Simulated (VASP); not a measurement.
Output of a VASP run:

### OUTCAR
```
 ion  position               nearest neighbor table
   1  0.523  0.120  0.384-  23 1.90  14 1.91   9 2.05  24 2.14  19 2.63   2 3.18
   2  0.477  0.880  0.616-  24 1.90  13 1.91  10 2.05  23 2.14  20 2.63   1 3.18
   3  0.977  0.880  0.884-  21 1.90  16 1.91  11 2.05  22 2.14  17 2.63   4 3.18
   4  0.023  0.120  0.116-  22 1.90  15 1.91  12 2.05  21 2.14  18 2.63   3 3.18
   5  0.023  0.380  0.616-  19 1.90  10 1.91  13 2.05  20 2.14  23 2.63   6 3.18
   6  0.977  0.620  0.384-  20 1.90   9 1.91  14 2.05  19 2.14  24 2.63   5 3.18
   7  0.477  0.620  0.116-  17 1.90  12 1.91  15 2.05  18 2.14  21 2.63   8 3.18
   8  0.523  0.380  0.884-  18 1.90  11 1.91  16 2.05  17 2.14  22 2.63   7 3.18
   9  0.721  0.412  0.335-   6 1.91   1 2.05
  10  0.279  0.588  0.665-   5 1.91   2 2.05
  11  0.779  0.588  0.835-   8 1.91   3 2.05
  12  0.221  0.412  0.165-   7 1.91   4 2.05
  13  0.221  0.088  0.665-   2 1.91   5 2.05
  14  0.779  0.912  0.335-   1 1.91   6 2.05
  15  0.279  0.912  0.165-   4 1.91   7 2.05
  16  0.721  0.088  0.835-   3 1.91   8 2.05
  17  0.358  0.666  0.973-   7 1.90   8 2.14   3 2.63
  18  0.642  0.334  0.027-   8 1.90   7 2.14   4 2.63
  19  0.142  0.334  0.473-   5 1.90   6 2.14   1 2.63
  20  0.858  0.666  0.527-   6 1.90   5 2.14   2 2.63
  21  0.858  0.834  0.027-   3 1.90   4 2.14   7 2.63
  22  0.142  0.166  0.973-   4 1.90   3 2.14   8 2.63
  23  0.642  0.166  0.527-   1 1.90   2 2.14   5 2.63
  24  0.358  0.834  0.473-   2 1.90   1 2.14   6 2.63
  LATTYP: Found a simple orthorhombic cell.
 ALAT       =     5.4132060000
 B/A-ratio  =     1.0386264628
 C/A-ratio  =     2.2723302974
 Subroutine PRICEL returns:
 Original cell was already a primitive cell.
 Subroutine GETGRP returns: Found  8 space group operations
The static configuration has the point symmetry S_2 .
 The point group associated with its full space group is D_2h.
The dynamic configuration has the point symmetry S_2 .
 Subroutine INISYM returns: Found  8 space group operations
 Subroutine IBZKPT returns following result:
 Found      4 irreducible k-points:

 Following reciprocal coordinates:
            Coordinates               Weight
  0.166667  0.166667  0.500000      4.000000
  0.500000  0.166667  0.500000      2.000000
  0.166667  0.500000  0.500000      2.000000
  0.500000  0.500000  0.500000      1.000000
   k-points           NKPTS =      4   k-points in BZ     NKDIM =      4   number of bands    NBANDS=     86
   number of dos      NEDOS =    301   number of ions     NIONS =     24
   total plane-waves  NPLWV = 115200
   dimension x,y,z NGX =    36 NGY =   40 NGZ =   80
   dimension x,y,z NGXF=    72 NGYF=   80 NGZF=  160
   ions per type =               8  16
   PREC   = accura    normal or accurate (medium, high low for compatibility)
   ISTART =      0    job   : 0-new  1-cont  2-samecut
   ICHARG =      2    charge: 1-file 2-atom 10-const
   ISPIN  =      1    spin polarized calculation?
   LNONCOLLINEAR =      F non collinear calculations
   LSORBIT =      F    spin-orbit coupling
   INIWAV =      1    electr: 0-lowe 1-rand  2-diag
   ENCUT  =  400.0 eV  29.40 Ry    5.42 a.u.   8.83  9.17 20.06*2*pi/ulx,y,z
   NELM   =    100;   NELMIN=  2; NELMDL= -5     # of ELM steps
   EDIFF  = 0.1E-05   stopping-criterion for ELM
   LREAL  =      T    real-space projection
   NLSPLINE    = F    spline interpolate recip. space projectors
   LMAXMIX     =    4 max onsite mixed and CHGCAR
   VOSKOWN=      0    Vosko Wilk Nusair interpolation
   EDIFFG = 0.1E-04   stopping-criterion for IOM
   NSW    =      0    number of steps for IOM
   NBLOCK =      1;   KBLOCK =      1    inner block; outer block
   IBRION =     -1    ionic relax: 0-MD 1-quasi-New 2-CG
   NFREE  =      0    steps in history (QN), initial steepest desc. (CG)
   ISIF   =      2    stress and relaxation
   ISYM   =      2    0-nonsym 1-usesym 2-fastsym
   TEIN   =    0.0    initial temperature
   TEBEG  =    0.0;   TEEND  =   0.0 temperature during run
   SMASS  =  -3.00    Nose mass-parameter (am)
   PSTRESS=    0.0 pullay stress
   NELECT =     144.0000    total number of electrons
   EFERMI =   0.00;   METHOD = LEGACY
   ISMEAR =     0;   SIGMA  =   0.01  broadening in eV -4-tet -1-fermi 0-gaus
   IALGO  =     38    algorithm
...
```

File OSZICAR:
```
       N       E                     dE             d eps       ncg     rms          rms(c)
DAV:   1     0.908705805994E+03    0.90871E+03   -0.61079E+04   688   0.123E+03
DAV:   2    -0.754417849237E+02   -0.98415E+03   -0.94050E+03   880   0.295E+02
DAV:   3    -0.160940448993E+03   -0.85499E+02   -0.84664E+02   776   0.954E+01
DAV:   4    -0.163613597706E+03   -0.26731E+01   -0.26601E+01   928   0.150E+01
DAV:   5    -0.163663957740E+03   -0.50360E-01   -0.50309E-01   778   0.219E+00    0.749E+01
DAV:   6    -0.137776129185E+03    0.25888E+02   -0.13581E+02   754   0.383E+01    0.377E+01
DAV:   7    -0.137571597485E+03    0.20453E+00   -0.11712E+01   784   0.112E+01    0.283E+01
DAV:   8    -0.137512350085E+03    0.59247E-01   -0.72519E-01   848   0.330E+00    0.103E+01
DAV:   9    -0.137468878876E+03    0.43471E-01   -0.42293E-01   784   0.214E+00    0.269E+00
DAV:  10    -0.137463192619E+03    0.56863E-02   -0.27315E-02   792   0.593E-01    0.332E+00
DAV:  11    -0.137460468840E+03    0.27238E-02   -0.16991E-02   768   0.402E-01    0.416E-01
DAV:  12    -0.137460646061E+03   -0.17722E-03   -0.21567E-03   760   0.166E-01    0.382E-01
DAV:  13    -0.137460511142E+03    0.13492E-03   -0.55564E-04   848   0.817E-02    0.330E-01
DAV:  14    -0.137460515837E+03   -0.46950E-05   -0.12798E-04   848   0.390E-02    0.361E-01
DAV:  15    -0.137460525365E+03   -0.95283E-05   -0.22946E-05   784   0.161E-02    0.297E-01
DAV:  16    -0.137460527413E+03   -0.20484E-05   -0.55060E-06   704   0.875E-03    0.221E-01
DAV:  17    -0.137460526121E+03    0.12921E-05   -0.49147E-06   656   0.710E-03    0.119E-01
DAV:  18    -0.137460526679E+03   -0.55790E-06   -0.20749E-06   440   0.425E-03
   1 F= -.13746053E+03 E0= -.13746053E+03  d E =-.160827E-73
```

File OUTCAR:
```
------------------------ aborting loop because EDIFF is reached ----------------------------------------
  FORCE on cell =-STRESS in cart. coord.  units (eV):
  Direction    XX          YY          ZZ          XY          YZ          ZX
  --------------------------------------------------------------------------------------
  Total       -6.0607512     -5.2485259     -4.1996816     -0.0000000      0.0000000      0.0000000
  in kB      -25.9383613    -22.4622586    -17.9734911     -0.0000000      0.0000000      0.0000000
  external PRESSURE =     -22.1247037 kB  Pullay stress =       0.0000000 kB
  volume of cell :      374.36
      direct lattice vectors                 reciprocal lattice vectors
     5.413206000  0.000000000  0.000000000     0.184733409  0.000000000  0.000000000
     0.000000000  5.622299000  0.000000000     0.000000000  0.177863184  0.000000000
     0.000000000  0.000000000 12.300592000     0.000000000  0.000000000  0.081296900
 POSITION                                       TOTAL-FORCE (eV/Angst)
 -----------------------------------------------------------------------------------
      2.83100      0.67614      4.71789        -0.490278      0.126212     -0.159188
      2.58221      4.94616      7.58270         0.490278     -0.126212      0.159188
      5.28881      4.94616     10.86819         0.490278     -0.126212     -0.159188
      0.12440      0.67614      1.43240        -0.490278      0.126212      0.159188
      0.12440      2.13501      7.58270        -0.490278     -0.126212      0.159188
      5.28881      3.48729      4.71789         0.490278      0.126212     -0.159188
      2.58221      3.48729      1.43240         0.490278      0.126212      0.159188
      2.83100      2.13501     10.86819        -0.490278     -0.126212     -0.159188
      3.90114      2.31599      4.11873        -0.233728     -0.107035     -0.262177
      1.51207      3.30631      8.18186         0.233728      0.107035      0.262177
      4.21867      3.30631     10.26903         0.233728      0.107035     -0.262177
      1.19453      2.31599      2.03157        -0.233728     -0.107035      0.262177
      1.19453      0.49516      8.18186        -0.233728      0.107035      0.262177
      4.21867      5.12714      4.11873         0.233728     -0.107035     -0.262177
      1.51207      5.12714      2.03157         0.233728     -0.107035      0.262177
      3.90114      0.49516     10.26903        -0.233728      0.107035     -0.262177
      1.93998      3.74473     11.96282        -0.276806      0.172555     -0.466850
      3.47322      1.87757      0.33777         0.276806     -0.172555      0.466850
      0.76662      1.87757      5.81252         0.276806     -0.172555     -0.466850
      4.64659      3.74473      6.48807        -0.276806      0.172555      0.466850
      4.64659      4.68872      0.33777        -0.276806     -0.172555      0.466850
      0.76662      0.93358     11.96282         0.276806      0.172555     -0.466850
      3.47322      0.93358      6.48807         0.276806      0.172555      0.466850
      1.93998      4.68872      5.81252        -0.276806     -0.172555     -0.466850
 -----------------------------------------------------------------------------------
    total drift:                                0.000000     -0.000000     -0.000000
  FREE ENERGIE OF THE ION-ELECTRON SYSTEM (eV)
  ---------------------------------------------------
  free  energy   TOTEN  =      -137.4605266790 eV

  energy  without entropy=     -137.4605266790  energy(sigma->0) =     -137.46052668
```
(Selected blocks of OUTCAR.)

File POSCAR:
```
TeO2
1
    5.4132060000     0.0000000000     0.0000000000
    0.0000000000     5.6222990000     0.0000000000
    0.0000000000     0.0000000000    12.3005920000
Te O
8 16
Direct
  0.5229800000   0.1202600000   0.3835500000
  0.4770200000   0.8797400000   0.6164500000
  0.9770200000   0.8797400000   0.8835500000
  0.0229800000   0.1202600000   0.1164500000
  0.0229800000   0.3797400000   0.6164500000
  0.9770200000   0.6202600000   0.3835500000
  0.4770200000   0.6202600000   0.1164500000
  0.5229800000   0.3797400000   0.8835500000
  0.7206700000   0.4119300000   0.3348400000
  0.2793300000   0.5880700000   0.6651600000
  0.7793300000   0.5880700000   0.8348400000
  0.2206700000   0.4119300000   0.1651600000
  0.2206700000   0.0880700000   0.6651600000
  0.7793300000   0.9119300000   0.3348400000
  0.2793300000   0.9119300000   0.1651600000
  0.7206700000   0.0880700000   0.8348400000
  0.3583800000   0.6660500000   0.9725400000
  0.6416200000   0.3339500000   0.0274600000
  0.1416200000   0.3339500000   0.4725400000
  0.8583800000   0.6660500000   0.5274600000
  0.8583800000   0.8339500000   0.0274600000
  0.1416200000   0.1660500000   0.9725400000
  0.6416200000   0.1660500000   0.5274600000
  0.3583800000   0.8339500000   0.4725400000
```

**Question.** Reconstruct the remaining input files.

**Answer.** This is not unique; one that fits is the input of the run itself, PBEsol GGA, plane waves, VASP's PBE PAW potentials (set 64).

**INCAR**
```
SYSTEM  =  TeO2
PREC  =  Accurate; ENCUT  =  400; LREAL  =  Auto
LASPH  =  .TRUE.
EDIFF  =  1E-6; NELM  =  100; ALGO  =  Normal
LMAXMIX  =  4
ISMEAR  =  0; SIGMA  =  0.01
GGA  =  PS
ISIF  =  2
LWAVE  =  .FALSE.; LCHARG  =  .FALSE.
```

### KPOINTS
```
Automatic mesh
0
Gamma
3 3 1
0.5 0.5 0.5
```

POTCAR, in this order: Te O (PBE.64 set). Program: vasp_std.

At this cut-off the stress carries a Pulay error, which pulls relaxed volumes low.

The structure comes from a computed database's TeO2 entry; how it stands against other phases isn't given here. The cell was not relaxed at this level. The k-mesh is coarse (spacing up to 0.51 per Å, 2π included), so the numbers may not be converged in it.
